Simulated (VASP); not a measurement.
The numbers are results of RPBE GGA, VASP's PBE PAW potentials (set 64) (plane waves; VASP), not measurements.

Input for VASP

KPOINTS:
```
k-points along high-symmetry lines
10
Line-mode
Reciprocal
  0.000000   0.000000   0.000000 ! GAMMA
 -0.000000   0.500000   0.000000 ! M

 -0.000000   0.500000   0.000000 ! M
 -0.333333   0.666667   0.000000 ! K

 -0.333333   0.666667   0.000000 ! K
  0.000000   0.000000   0.000000 ! GAMMA

  0.000000   0.000000   0.000000 ! GAMMA
  0.000000   0.000000   0.500000 ! A

  0.000000   0.000000   0.500000 ! A
 -0.000000   0.500000   0.500000 ! L

 -0.000000   0.500000   0.500000 ! L
 -0.333333   0.666667   0.500000 ! H

 -0.333333   0.666667   0.500000 ! H
  0.000000   0.000000   0.500000 ! A

 -0.000000   0.500000   0.500000 ! L
 -0.000000   0.500000   0.000000 ! M

 -0.333333   0.666667   0.500000 ! H
 -0.333333   0.666667   0.000000 ! K
```

**POSCAR**
```
Tl
1
    1.8290161880    -3.1679490859     0.0000000000
    1.8290161880     3.1679490859     0.0000000000
    0.0000000000     0.0000000000     5.7878173206
Tl
2
Direct
  0.3333330000   0.6666670000   0.2500000000
  0.6666670000   0.3333330000   0.7500000000
```

INCAR:
```
ALGO = Normal
EDIFF = 1E-7
ENCUT = 520
GGA = RP
ICHARG = 11
ISMEAR = 0
LASPH = .True.
LCHARG = .False.
LMAXMIX = 4
LORBIT = 11
LREAL = .False.
LWAVE = .False.
NELM = 100
PREC = Accurate
SIGMA = 0.05
SYSTEM = Tl
```

POTCAR, in this order: Tl_d (PBE.64 set). Program: vasp_std. Read from the step before: CHGCAR.

The resulting files:

### OSZICAR
```
       N       E                     dE             d eps       ncg     rms          rms(c)
DAV:   1     0.124982718743E+03    0.12498E+03   -0.14325E+04  3068   0.141E+03
DAV:   2    -0.221521060904E+01   -0.12720E+03   -0.12573E+03  3247   0.287E+02
DAV:   3    -0.428674600890E+01   -0.20715E+01   -0.20554E+01  3658   0.323E+01
DAV:   4    -0.430096037289E+01   -0.14214E-01   -0.14213E-01  3438   0.255E+00
DAV:   5    -0.430113665579E+01   -0.17628E-03   -0.17628E-03  3626   0.295E-01
DAV:   6    -0.430113993617E+01   -0.32804E-05   -0.32809E-05  3512   0.367E-02
DAV:   7    -0.430114002150E+01   -0.85330E-07   -0.84577E-07  3533   0.576E-03
   1 F= -.43011400E+01 E0= -.43009149E+01  d E =-.450156E-03
```

File OUTCAR:
```
 val. band max:        4.7300364458   @ k =  -0.2593   0.5185   0.5000

 cond. band min:       4.8314101120   @ k =  -0.3333   0.6667   0.3333



 k-point     1 :       0.0000    0.0000    0.0000
  band No.  band energies     occupation
      1      -6.4138      2.00000
      2      -6.2952      2.00000
      3      -6.2911      2.00000
      4      -6.2911      2.00000
      5      -6.2572      2.00000
      6      -6.2572      2.00000
      7      -6.2248      2.00000
      8      -6.2248      2.00000
      9      -5.9909      2.00000
     10      -5.9909      2.00000
     11      -3.8575      2.00000
     12       0.0982      2.00000
     13       2.9910      2.00000
     14      12.0639      0.00000
     15      12.0640      0.00000
     16      13.8429      0.00000
     17      13.8429      0.00000

 k-point     2 :       0.0000    0.0556    0.0000
  band No.  band energies     occupation
      1      -6.4082      2.00000
      2      -6.3109      2.00000
      3      -6.2825      2.00000
      4      -6.2732      2.00000
      5      -6.2568      2.00000
      6      -6.2492      2.00000
      7      -6.2293      2.00000
      8      -6.2287      2.00000
      9      -5.9983      2.00000
     10      -5.9892      2.00000
     11      -3.8081      2.00000
     12       0.1314      2.00000
     13       3.0527      2.00000
     14      11.4054      0.00000
     15      11.8231      0.00000
     16      13.3412      0.00000
     17      13.9721      0.00000

 k-point     3 :       0.0000    0.1111    0.0000
  band No.  band energies     occupation
      1      -6.3981      2.00000
      2      -6.3237      2.00000
      3      -6.2599      2.00000
      4      -6.2578      2.00000
      5      -6.2447      2.00000
      6      -6.2426      2.00000
      7      -6.2397      2.00000
      8      -6.2258      2.00000
      9      -6.0188      2.00000
     10      -5.9847      2.00000
     11      -3.6592      2.00000
     12       0.2305      2.00000
...
```

The density is held fixed in this step, so its total energy and stress have no physical meaning. Unless said otherwise, spin-orbit coupling is left out, though it shifts the bands of the heavy elements here.

The crystal is Tl in the hcp structure. It is a metal: the valence band maximum and conduction band minimum printed in OUTCAR don't mark a band gap. It was relaxed first, which changed the volume by +17 %.
